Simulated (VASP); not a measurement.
Method: PW91 GGA, VASP's PBE PAW potentials (set 64) (plane waves; VASP).

VASP input:

KPOINTS:
```
Automatic mesh
0
Gamma
16 16 16
0 0 0
```

### INCAR
```
# general
SYSTEM  = NbC
PREC    = Accurate
ENCUT   = 520
LREAL   = .False.
LASPH   = .True.

# electronic loop
EDIFF   = 1E-7
NELM    = 100
ALGO    = Normal
LMAXMIX = 4

# smearing
ISMEAR  = -5

# functional
GGA     = 91

# ions
ISIF    = 2

# output
LWAVE   = .False.
LCHARG  = .True.
LORBIT  = 11
NEDOS   = 601
```

File POSCAR:
```
NbC
1
   -0.0000000000     2.2438953600     2.2438953600
    2.2438953600     0.0000000000     2.2438953600
    2.2438953600     2.2438953600     0.0000000000
Nb C
1 1
Direct
  0.0000000000   0.0000000000   0.0000000000
  0.5000000000   0.5000000000   0.5000000000
```

POTCAR, in this order: Nb_sv C (PBE.64 set). Program: vasp_std.

### Question
Predict the energy per atom (σ→0), band gap (on the k-mesh).

### Answer

| Item | Value |
|---|---|
| energy per atom (σ→0) | -10.266 eV/atom |
| band gap (on the k-mesh) | none (metal, semimetal or under 0.01 eV) |

OSZICAR:
```
...
DAV:  10    -0.205311934897E+02   -0.36542E-03   -0.13116E-03  5508   0.431E-01    0.948E-02
DAV:  11    -0.205311097956E+02    0.83694E-04   -0.36737E-04  4472   0.141E-01    0.224E-02
DAV:  12    -0.205311136513E+02   -0.38557E-05   -0.27512E-05  5180   0.781E-02    0.745E-03
DAV:  13    -0.205311128810E+02    0.77027E-06   -0.69963E-07  5404   0.775E-03    0.484E-03
DAV:  14    -0.205311133673E+02   -0.48627E-06   -0.48315E-07  4336   0.122E-02    0.141E-03
DAV:  15    -0.205311130738E+02    0.29354E-06   -0.18946E-08  2392   0.210E-03    0.741E-04
DAV:  16    -0.205311129878E+02    0.86017E-07   -0.61314E-09  2252   0.881E-04
   1 F= -.20531113E+02 E0= -.20531113E+02  d E =0.000000E+00
```

The compound is NbC in the rock salt structure. It was relaxed first. The electron count is odd and the run is not spin-polarised, which forces a metal.
